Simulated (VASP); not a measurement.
Level of theory: PBEsol GGA, VASP's PBE PAW potentials (set 64) (plane waves; VASP).

The input files of a VASP run:

POSCAR:
```
Gd
1
    1.7813651080    -3.0854146702     0.0000000000
    1.7813651080     3.0854146702    -0.0000000000
   -0.0000000000    -0.0000000000     5.6269192390
Gd
2
Direct
  0.3333330000   0.6666670000   0.2500000000
  0.6666670000   0.3333330000   0.7500000000
```

**KPOINTS**
```
Automatic mesh
0
Gamma
 12 12 6
```

INCAR:
```
PREC = Accurate
GGA = PS
EDIFF = 1E-7   # SCF stop (eV)
LREAL = .FALSE.
ISIF = 3
NELM = 100
PSTRESS = 300   # kbar
ENCUT = 480
SYSTEM = Gd
LCHARG = .FALSE.
LMAXMIX = 6   # l cut-off of mixed one-centre charges
IBRION = 2
SIGMA = 0.1   # width (eV)
LASPH = .TRUE.   # aspherical one-centre terms
EDIFFG = -0.01   # ionic stop
LWAVE = .FALSE.
ISMEAR = 1
NSW = 40
ALGO = Normal
```

POTCAR, in this order: Gd_3 (PBE.64 set). Program: vasp_std.

The 4f electrons are frozen in the core of the lanthanide potential, so 4f levels and their magnetism are missing. Energy and stress use the plane-wave basis of the starting cell.

**Question.** Estimate the energy per atom (σ→0), volume per atom, band gap (on the k-mesh).

**Answer.** 
energy per atom (σ→0): -4.302 eV/atom
band gap (on the k-mesh): none (metal, semimetal or under 0.01 eV)
volume per atom: 20.73 Å^3/atom

**OSZICAR**
```
...
   8 F= -.84120736E+00 E0= -.84111311E+00  d E =-.251833E-01
       N       E                     dE             d eps       ncg     rms          rms(c)
DAV:   1    -0.860381371080E+01    0.16759E-02   -0.15334E-02  2011   0.922E-01    0.821E-02
DAV:   2    -0.860358470335E+01    0.22901E-03   -0.30479E-04  2296   0.149E-01    0.607E-02
DAV:   3    -0.860349240525E+01    0.92298E-04   -0.14297E-04  2478   0.928E-02    0.281E-02
DAV:   4    -0.860349310129E+01   -0.69604E-06   -0.12724E-05  2602   0.270E-02    0.149E-02
DAV:   5    -0.860349317904E+01   -0.77746E-07   -0.32035E-07  2351   0.404E-03
   9 F= -.84128615E+00 E0= -.84116725E+00  d E =-.252621E-01
```

The crystal is Gd in the hcp structure, its phase at ambient pressure. This run relaxes it under an external pressure of 30 GPa, where real Gd has already changed to other close-packed stackings, so hcp is a hypothetical phase here. Symmetry was kept, so distortions that lower it aren't found.
